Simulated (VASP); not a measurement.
An input for the unnamed code (written as the equivalent of a VASP run, and not itself run):

Unnamed-code input:
```yaml
crystal:
  lattice:
    - [2.8876000, 0.0000000, 0.0000000]
    - [-1.4438000, 2.5007350, 0.0000000]
    - [0.0000000, 0.0000000, 13.1048200]
  atoms:
    - { symbol: Al, position: [0.3220480, 0.6530230, 0.2445260] }
    - { symbol: Al, position: [0.6114270, 0.2927630, 0.7477430] }
    - { symbol: V, position: [0.4032890, 0.7139340, 0.5846390] }
    - { symbol: V, position: [0.6924800, 0.3732930, 0.4136740] }
    - { symbol: V, position: [0.6254870, 0.3031490, 0.0827810] }
    - { symbol: V, position: [0.3249460, 0.6836010, 0.9182660] }
    - { symbol: C, position: [0.0155030, 0.0222840, -0.0006350] }
    - { symbol: C, position: [0.0048200, -0.0420460, 0.5090070] }
kpoints:
  mp_grid: { grid: [11, 11, 2] }
hamiltonian:
  xc: pbe
  pseudopotentials: { kind: paw }
scf:
  occupations: { method: methfessel_paxton, width: 0.272 }
  max_iter: 100
output: { forces: true, stress: true, eigenvalues: true }
```

**Question.** Translate this input to VASP (INCAR, KPOINTS, POSCAR, choice of POTCAR).

**Answer.** This is not unique; one that fits is 
POSCAR:
```
AlV2C
1
    2.8876000000     0.0000000000     0.0000000000
   -1.4438000000     2.5007350000     0.0000000000
    0.0000000000     0.0000000000    13.1048200000
Al V C
2 4 2
Direct
  0.3220480000   0.6530230000   0.2445260000
  0.6114270000   0.2927630000   0.7477430000
  0.4032890000   0.7139340000   0.5846390000
  0.6924800000   0.3732930000   0.4136740000
  0.6254870000   0.3031490000   0.0827810000
  0.3249460000   0.6836010000   0.9182660000
  0.0155030000   0.0222840000  -0.0006350000
  0.0048200000  -0.0420460000   0.5090070000
```

**INCAR**
```
ALGO  =  Normal
EDIFF  =  1E-6
ENCUT  =  400
GGA  =  PE
ISIF  =  2
ISMEAR  =  1
LASPH  =  .TRUE.
LCHARG  =  .FALSE.
LMAXMIX  =  4
LREAL  =  .FALSE.
LWAVE  =  .FALSE.
NELM  =  100
PREC  =  Accurate
SIGMA  =  0.272
SYSTEM  =  AlV2C
```

KPOINTS:
```
K-points
0
gamma
 11 11 2
0 0 0
```

POTCAR, in this order: Al V_sv C (PBE.64 set). Program: vasp_std.

What does not carry over: each code has its own PAW files, so the cut-off isn't converted (ENCUT is set for VASP's; basis.ecutwfc is left out, and the unnamed code then takes the one that its files recommend); the unnamed code stops its SCF on the density residual and VASP on the energy change (EDIFF).

The structure comes from a computed database's AlV2C entry; how it stands against other phases isn't given here. The cell was not relaxed at this level, atoms are displaced from their ideal sites.
